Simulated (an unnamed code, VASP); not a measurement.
# InCl3 (InCl3 monolayer): VASP beside the unnamed code

Wanted: the spread between two codes on one cell, functional and k mesh. Of the first pair: The structure shown is the start of the unnamed-code relaxation below; VASP solves that cell, so the two are compared at the walk's first step.

Program: the unnamed code. Level of theory: plane waves, with VASP 6.6.1 beside it; PBE with D4. Results are calculated unless marked as measured.

### Step 1. Set-up

The cell holds 8 atoms: 6 Cl and 2 In. Its edges and angles: a = 6.051 Å, b = 6.052 Å, c = 36.559 Å, α = 90.0°, β = 90.0°, γ = 120.0°. Vacuum lies along c.

### Step 2. The unnamed code: relaxation, PBE with D4

The unnamed code runs on its default PAW (the set named soft_2) files.

The two programs are compared at the cell with which this relaxation starts, whose forces are those of its first step.

File input.yaml:

```yaml
crystal:
  lattice:
    - [6.0515, 0.0, 0.0]
    - [-3.02575, 5.240752731, 0.0]
    - [0.0, 0.0, 36.5594840013]
  atoms:
    - { symbol: Cl, position: [0.64, 0.0, 0.4622603535] }
    - { symbol: Cl, position: [0.0, 0.64, 0.4622603535] }
    - { symbol: Cl, position: [0.36, 0.36, 0.4622603535] }
    - { symbol: In, position: [0.3333333333, 0.6666666667, 0.5] }
    - { symbol: In, position: [0.6666666667, 0.3333333333, 0.5] }
    - { symbol: Cl, position: [0.36, 0.0, 0.5377396465] }
    - { symbol: Cl, position: [0.0, 0.36, 0.5377396465] }
    - { symbol: Cl, position: [0.64, 0.64, 0.5377396465] }
  periodic: [true, true, false]
kpoints:
  mp_grid: { grid: [6, 6, 1] }
hamiltonian:
  xc: pbe
  dispersion: d4
scf:
  occupations: { method: fermi_dirac, width: 0.05 }
  convergence: { dr2_threshold: 1.0e-09 }
relax:
  f_tol: 0.004
  max_steps: 90
  cell: {}
output:
  write_potential: true
  write_density: true
  volumetric_format: npy
```

Launch:

```
$ dft run input.yaml --threads 4 --pin off --max-ram 6144MiB --backend cpu --events-out ev --progress --plain --runs-dir out
```

Numbers of over 12 decimals in the logs are rounded to 6 here.

The program printed:

```text
Warning: relax.cell: scf.convergence.dr2_threshold = 1e-9 eV is looser than the 4.91387113866e-10 eV advised for a relaxation that steers and ends on the stress (1e-10 eV for each atom of the cell: 8, times the square of relax.cell.stress_2d_tol = 0.05 N/m over 12.8 Å (the atoms' height at the walk's start and 5 Å past either face), 3.919e-2 GPa, over a crystal's default 0.05). What an SCF threshold leaves in a stress goes as its square root, and in the free energy as the threshold itself, and one threshold admits the most on a small cell: [figures from the program's tests cut] Set scf.convergence.dr2_threshold to 4.91387113866e-10 eV or tighter. [rest of the remark cut]
Engine: dft, x86_64-unknown-linux-gnu
Pseudopotentials: kind: paw
Pseudopotential: Cl, paw, valence charge 7, recommended cutoff 420 eV (normal), Cl.paw
Pseudopotential: In, paw, valence charge 13, recommended cutoff 420 eV (normal), In.paw
Functional definition: PBE
  parameter kappa = 0.804
  parameter beta = 0.066725
  exchange = pbe_x(kappa = kappa, mu = beta*pi^2/3)
  correlation = pbe_c(beta = beta)
Crystal: 8 atoms, lattice volume = 1159.463 Å³
Basis set: ecut = 420 eV, 22605 PW (Γ), exchange–correlation on 90×90×500 points (8 copies of the dense FFT grid, shifted against one another)
Bands: 42, of which v1, the nominal top of the filled ones, is band 34 counted from 1 (33 counted from 0)
Symmetry: 12 space group operations
Space group: P-31m (ITA 162), of the structure as read, at distance tolerance 1.1e-4 Å
k-points: 7 of 36
Non-local potential: Cl, projectors of the file, l = 0: 2, l = 1: 2, l = 2: 2
Non-local potential: In, projectors of the file, l = 0: 2, l = 1: 2, l = 2: 2, l = 3: 2
PAW form: soft (Blöchl's): semilocal exchange-correlation on the pseudo side does not see the compensation charge
PAW one-centre angular grid: Cl, 110 points (default); XC on 64 Gauss nodes
PAW one-centre angular grid: In, 590 points (default); XC on 64 Gauss nodes
Initial density: superposition of atomic densities (neutral atoms: chi_scale 0, normalization atom), corrected by the library's trained network
Initial wavefunctions: pseudopotential atomic-orbital guess
Functional: x = pbe(κ = 0.804, μ = 0.219515), c = pbe(β = 0.066725)
SCF iter   1: F=—  HF=-17681.201922 eV  |F-HF|=—  |Δ(HF+E_count)|=         —  Δρ=4.15e-4  dr2=2.70e-3  ethr=1.77e-3  ⟨swp⟩=14.4  Hψ=2166  notcnv=0  defer=7
preconditioner: auto → Resta (q_TF=auto, 1.701 Å⁻¹)  ε∞=1.4  [insulator: Δε(μ)=5.213 eV  Ē_g=14.507 eV  σ=0.050 eV  W_gap=1.00  n_scr=108 (ndim 8)  ℏωp=9.0 eV  f_vac=0.818  D(μ)=0.00/eV (n_scr^D=0)  ε∞_Penn≈1.4  vacuum switching on, ρ_ref=1.5e-2 e/Å³]
SCF iter   2: F=—  HF=-17681.198787 eV  |F-HF|=—  |Δ(HF+E_count)|=   3.14e-3  Δρ=2.32e-4  dr2=5.84e-4  ethr=3.98e-6  ⟨swp⟩=3.6  Hψ=792  notcnv=0  defer=16
SCF iter   3: F=—  HF=-17681.198800 eV  |F-HF|=—  |Δ(HF+E_count)|=   1.27e-5  Δρ=8.86e-5  dr2=8.31e-5  ethr=8.59e-7  ⟨swp⟩=3.0  Hψ=667  notcnv=0  defer=16
SCF iter   4: F=—  HF=-17681.198994 eV  |F-HF|=—  |Δ(HF+E_count)|=   1.94e-4  Δρ=1.51e-5  dr2=3.40e-6  ethr=1.22e-7  ⟨swp⟩=2.9  Hψ=498  notcnv=0  defer=16
SCF iter   5: F=—  HF=-17681.198992 eV  |F-HF|=—  |Δ(HF+E_count)|=   1.25e-6  Δρ=4.36e-6  dr2=1.57e-7  ethr=5.00e-9  ⟨swp⟩=3.1  Hψ=684  notcnv=0  defer=16
SCF iter   6: F=—  HF=-17681.198993 eV  |F-HF|=—  |Δ(HF+E_count)|=   9.39e-7  Δρ=1.13e-6  dr2=2.08e-8  ethr=2.31e-10  ⟨swp⟩=3.1  Hψ=647  notcnv=0  defer=16
SCF iter   7: F=-17681.198993 eV  HF=-17681.198993 eV  |F-HF|=4.56e-9  |Δ(HF+E_count)|=   1.64e-8  Δρ=2.41e-7  dr2=9.43e-10  ethr=1.47e-12  ⟨swp⟩=9.3  Hψ=2612  notcnv=0
SCF 1 converged in 7 iterations: F = -17681.198993 eV  dr2 = 9.43e-10
  greatest PAW one-centre occupation: 0.988 electrons in one spin orbital (limit 2), on the In atom at site 4 (counted from 0), in its partial waves of l = 2
relax step   1: F+E_penalty+E_count = -17681.19899342 eV  Δ(F+E_penalty+E_count) = +0.000e0 eV  max|allowed force component| = 1.955e0 eV/Å  Δτ_max = 0.0000 Å  P = +9.164 N/m  Ω = 1159.463 Å³  fix = [c, alpha, beta]  reactions: c +0.000 N/m  (7 SCF iters, accepted)
Crystal: 8 atoms, lattice volume = 1227.798 Å³
Basis set: ecut = 420 eV, 24075 PW (Γ), exchange–correlation on 90×90×500 points (8 copies of the dense FFT grid, shifted against one another)
Initial density: handed on by an earlier stage of this run
Initial wavefunctions: those handed on with the density
[...]
Initial wavefunctions: pseudopotential atomic-orbital guess (no wavefunctions were taken with the density)
iter 1 solved again at ethr=2.38e-7 eV; its pass at ethr=3.10e-3 eV (dr2=1.62e-4 eV) is discarded
SCF iter   1: F=—  HF=-17682.840293 eV  |F-HF|=—  |Δ(HF+E_count)|=         —  Δρ=6.22e-5  dr2=8.09e-6  ethr=2.38e-7  ⟨swp⟩=5.0  Hψ=3072  notcnv=0
preconditioner: auto → Resta (q_TF=auto, 1.664 Å⁻¹)  ε∞=1.4  [insulator: Δε(μ)=3.867 eV  Ē_g=13.665 eV  σ=0.050 eV  W_gap=1.00  n_scr=108 (ndim 8)  ℏωp=8.4 eV  f_vac=0.817  D(μ)=0.00/eV (n_scr^D=0)  ε∞_Penn≈1.4  vacuum switching on, ρ_ref=1.4e-2 e/Å³]
SCF iter   2: F=—  HF=-17682.840624 eV  |F-HF|=—  |Δ(HF+E_count)|=   3.30e-4  Δρ=2.89e-5  dr2=1.64e-6  ethr=1.19e-8  ⟨swp⟩=2.0  Hψ=519  notcnv=0
SCF iter   3: F=—  HF=-17682.840553 eV  |F-HF|=—  |Δ(HF+E_count)|=   7.09e-5  Δρ=6.63e-6  dr2=1.74e-7  ethr=2.41e-9  ⟨swp⟩=3.0  Hψ=635  notcnv=0
SCF iter   4: F=—  HF=-17682.840569 eV  |F-HF|=—  |Δ(HF+E_count)|=   1.59e-5  Δρ=1.51e-6  dr2=3.65e-8  ethr=2.56e-10  ⟨swp⟩=2.3  Hψ=567  notcnv=0
SCF iter   5: F=-17682.840569 eV  HF=-17682.840569 eV  |F-HF|=1.84e-8  |Δ(HF+E_count)|=   7.84e-7  Δρ=3.41e-7  dr2=7.58e-10  ethr=1.47e-12  ⟨swp⟩=29.6  Hψ=3060  notcnv=0
SCF 7 converged in 5 iterations: F = -17682.840569 eV  dr2 = 7.58e-10
relax step   7: F+E_penalty+E_count = -17682.84056940 eV  Δ(F+E_penalty+E_count) = -4.568e-3 eV  max|allowed force component| = 7.409e-4 eV/Å  Δτ_max = 0.0000 Å  P = -0.001 N/m  Ω = 1320.704 Å³  fix = [c, alpha, beta]  reactions: c -0.000 N/m  stress off target by 1.46e-3 N/m on what of the cell is left free  SCF on the basis re-selected at this cell (its energy is not comparable with the rows above)  (5 SCF iters)
basis re-selected at this cell: Δ(F+E_penalty+E_count) = -4.568e-3 eV, ΔP = -0.002 N/m vs the last step (what re-selecting the basis moved, of the pressure what is left beyond the Pulay correction that the steps carried, after the strain that the cell walked since its last selection, with what the two solves' SCF thresholds leave and, on support functions, any second-order correction that the steps lacked; it is no m [...]
WARN: The output density's exchange-correlation potential varies sharply where the density is thin. Do not read a vacuum level from v_tot or v_xc, or from such a field of the output density. On a cell that repeats whose density bears no net charge and no dipole along the vacuum's axis use v_es (v_loc + v_h of the components); under efield.dipole_correction with no amplitude use v_es + v_field, which holds any externa [...]
SCF converged after 5 iterations
Free energy (F): -17682.840569 eV
Harris-Foulkes:  -17682.840569 eV  (|F-HF|=1.84e-8)
Internal energy: -17682.840569 eV  (E = F + TS)
E sigma→0 (E₀):  -17682.840569 eV
Fermi energy:    -6.152324 eV
--- Per-component energies (eV) ---
  E_band       = -1010.158927
  E_kinetic    = 1451.237219
  E_local      = -93595.158807  (includes V_loc(G=0)·N_el)
  E_nonlocal   = 911.492378
  E_hartree    = 45874.088414
  E_xc         = -1067.839445
  E_vxc        = -924.049958  (∫ρ·V_xc dr)
  E_paw        = -12274.752827  (= ΣΔE_a)
  E_vpaw       = -601.859841  (= ΣTr[D̂ρ^β])
  E_aug_tail   = 0.000595  (compensation charges beyond the density's cutoff)
  E_ewald      = 41019.370513
  E_disp       = -1.278609  (pairwise vdW)
  E_smearing   = -0.000000  (= −TS)
  E_closure    = -0.000000  (closes the sum)
  Σ components = -17682.840569   (vs F -17682.840569, Δ=0.00e0)
--- Forces (eV/Å), atoms counted from 1 ---
  atom   1  Cl    -0.00037684    -0.00000000     0.00074089
  atom   2  Cl     0.00018842    -0.00032635     0.00074089
  atom   3  Cl     0.00018842     0.00032635     0.00074089
  atom   4  In     0.00000000    -0.00000000    -0.00000000
  atom   5  In    -0.00000000     0.00000000     0.00000000
  atom   6  Cl     0.00037684     0.00000000    -0.00074089
  atom   7  Cl    -0.00018842     0.00032635    -0.00074089
  atom   8  Cl    -0.00018842    -0.00032635    -0.00074089
  max |Σ_I F_I| component: 1.04e-17 eV/Å
--- 2D stress c σ (N/m, compression-positive) ---
       -0.001460       0.000000      -0.000000
       -0.000000      -0.001460       0.000000
       -0.000000       0.000000      -0.000000
  P = ½ c Tr σ = -0.0015 N/m
--- Band table (eV; the first three rows and the last of 7) ---
  k-point 0: bands = [... 30 lower, -8.2814, -8.2814, -8.1758, -8.1758, -4.3004, -3.8446, -1.5611 (-1.5611°), -0.3669 (-0.3673°), ... 4 higher]
  k-point 1: bands = [... 30 lower, -8.4586, -8.3625, -8.2076, -8.1832, -4.1558, -3.8597, -1.3031 (-1.3031°), -0.5157 (-0.5158°), ... 4 higher]
  k-point 2: bands = [... 30 lower, -8.3867, -8.2844, -8.2731, -8.2698, -3.9881, -3.8662, -0.8583 (-0.8583°), -0.6017 (-0.6017°), ... 4 higher]
  k-point 6: bands = [... 30 lower, -8.4950, -8.2750, -8.1758, -8.1758, -3.9470, -3.9470, -0.9853, -0.9853, ... 4 higher]
  ° read free of the cell's end (the report's vacuum.weakly_bound_levels)
--- Relaxed structure (6 steps of the walk, 6 accepted, 1 SCFs on fresh bases) ---
  F+E_penalty+E_count = -17682.84056940 eV   max|allowed force component| = 7.409e-4 eV/Å   (the final SCF, on the basis selected at the relaxed cell)
  cell:  # Å, volume = 1320.7040 Å³
    - [6.458585, 0.0, 0]
    - [-3.229293, 5.593299, 0]
    - [0, 0, 36.5594840013]
  atoms:
    - { symbol: Cl, position: [0.647122, -1.1998987403504418e-18, 0.460151] }
    - { symbol: Cl, position: [0, 0.647122, 0.460151] }
    - { symbol: Cl, position: [0.352878, 0.352878, 0.460151] }
    - { symbol: In, position: [0.333333, 0.666667, 0.5] }
    - { symbol: In, position: [0.666667, 0.333333, 0.5] }
    - { symbol: Cl, position: [0.352878, -1.19989874035043e-18, 0.539849] }
    - { symbol: Cl, position: [-5.551115123125783e-17, 0.352878, 0.539849] }
    - { symbol: Cl, position: [0.647122, 0.647122, 0.539849] }
```

Elapsed: 24 s, on 4 threads of Intel Xeon 6975P-C (Granite Rapids), shared host; peak memory 2.2 GiB.

Reading the cycles: dr2 is the Hartree energy of the density residual (eV), the measure of convergence; HF is the Harris–Foulkes estimate of the energy, which meets the free energy F at convergence.

### Step 3. VASP: single point, PBE with D4, start cell, pair 1

The same cell, functional, mesh and smearing now go to VASP, with its own data sets.

Lines of VASP's logs that name or quote its potential files are left out.

File INCAR:

```
SYSTEM = InCl3
PREC = Accurate
ENCUT = 400
EDIFF = 1E-06
NELM = 120
ISMEAR = -1
SIGMA = 0.05
LREAL = .FALSE.
ALGO = Normal
GGA = PE
IVDW = 13
NBANDS = 42
LORBIT = 11
LWAVE = .FALSE.
LCHARG = .FALSE.
ISIF = 2
LDIPOL = .TRUE.
IDIPOL = 3
DIPOL = 0.5 0.5 0.5
LVHAR = .TRUE.
LASPH = .TRUE.
GGA_COMPAT = .FALSE.
EFERMI = MIDGAP
NELMDL = -8
KPAR = 2
```

File POSCAR:

```
InCl3
1.0
    6.0515000000      0.0000000000      0.0000000000
   -3.0257500000      5.2407530000      0.0000000000
    0.0000000000      0.0000000000     36.5594840000
Cl In
6 2
Direct
    0.6400000000      0.0000000000      0.4622603536
    0.0000000076      0.6400000153      0.4622603536
    0.3599999924      0.3599999847      0.4622603536
    0.3600000000      0.0000000000      0.5377396464
    0.9999999924      0.3599999847      0.5377396464
    0.6400000076      0.6400000153      0.5377396464
    0.3333333015      0.6666666031      0.5000000000
    0.6666666985      0.3333333969      0.5000000000
```

File KPOINTS:

```
Automatic mesh
0
Gamma
6 6 1
0 0 0
```

PAW data sets: Cl and In_d (PBE family, release 64).

Launch:

```
$ mpirun -np 2 vasp_std
```

The program printed:

```text
[banner, memory and clock lines left out]
running    2 mpi-ranks, on    1 nodes
 distrk:  each k-point on    1 cores,    2 groups
 distr:  one band on    1 cores,    1 groups

 POSCAR found type information on POSCAR ClIn
 POSCAR found :  2 types and       8 ions
 LDA part: xc-table for (Slater+PW92), standard interpolation
 POSCAR, INCAR and KPOINTS ok, starting setup
 FFT: planning ... GRIDC
 FFT: planning ... GRID_SOFT
 FFT: planning ... GRID
 WAVECAR not read
 entering main loop
       N       E                     dE             d eps       ncg     rms          rms(c)
DAV:   1     0.619646509468E+03    0.61965E+03   -0.21085E+04   732   0.944E+02
DAV:   2     0.108129345381E+03   -0.51152E+03   -0.49248E+03   858   0.249E+02
DAV:   3    -0.176583091131E+02   -0.12579E+03   -0.12538E+03   702   0.137E+02
DAV:   4    -0.241339660963E+02   -0.64757E+01   -0.64537E+01   774   0.431E+01
DAV:   5    -0.243053275722E+02   -0.17136E+00   -0.17111E+00   844   0.693E+00
DAV:   6    -0.243119941315E+02   -0.66666E-02   -0.66649E-02   872   0.125E+00
DAV:   7    -0.243121275003E+02   -0.13337E-03   -0.13329E-03   864   0.175E-01
DAV:   8    -0.243121319204E+02   -0.44201E-05   -0.44195E-05   888   0.310E-02    0.164E+01
DAV:   9    -0.232121335532E+02    0.11000E+01   -0.20462E+00   864   0.204E+01    0.110E+01
DAV:  10    -0.231554041658E+02    0.56729E-01   -0.17712E+00   924   0.138E+01    0.212E+00
DAV:  11    -0.231075475361E+02    0.47857E-01   -0.46978E-01   898   0.943E+00    0.127E+00
DAV:  12    -0.231097700759E+02   -0.22225E-02   -0.34106E-02   674   0.940E-01    0.391E-01
DAV:  13    -0.231099221106E+02   -0.15203E-03   -0.27769E-03   912   0.835E-01    0.213E-01
DAV:  14    -0.231100061271E+02   -0.84016E-04   -0.67727E-04   918   0.250E-01    0.994E-02
[...]
DAV:  21    -0.231106892495E+02   -0.17789E-04   -0.14397E-06   514   0.896E-03    0.360E-03
DAV:  22    -0.231106976698E+02   -0.84203E-05   -0.69804E-07   492   0.552E-03    0.557E-03
DAV:  23    -0.231107035708E+02   -0.59010E-05   -0.16098E-07   470   0.309E-03    0.130E-03
DAV:  24    -0.231107156789E+02   -0.12108E-04   -0.18363E-07   456   0.498E-03    0.266E-03
DAV:  25    -0.231107235558E+02   -0.78769E-05   -0.20463E-07   452   0.335E-03    0.111E-03
DAV:  26    -0.231107248924E+02   -0.13366E-05   -0.79986E-08   494   0.167E-03    0.419E-04
DAV:  27    -0.231107260322E+02   -0.11398E-05   -0.28325E-08   418   0.125E-03    0.365E-04
DAV:  28    -0.231107269459E+02   -0.91365E-06   -0.15343E-08   428   0.939E-04
   1 F= -.24621363E+02 E0= -.24621363E+02  d E =0.000000E+00
```

(Part 1 of 2 ends here.)

[Lines on the potential files, build, host, timing and source positions are cut from VASP's logs without a mark.]

[Logs are printed without paths, hosts, clocks, repeated set-up lines and the standing remarks that a program may print on its own settings, such as how far it seeks lower states.]

[Hosts, paths, dates, database ids (printed as entryN), source tags and the programs' standing remarks are cut or masked in the printed files.]

[VASP runs that did not converge can be left out without a line of their own.]
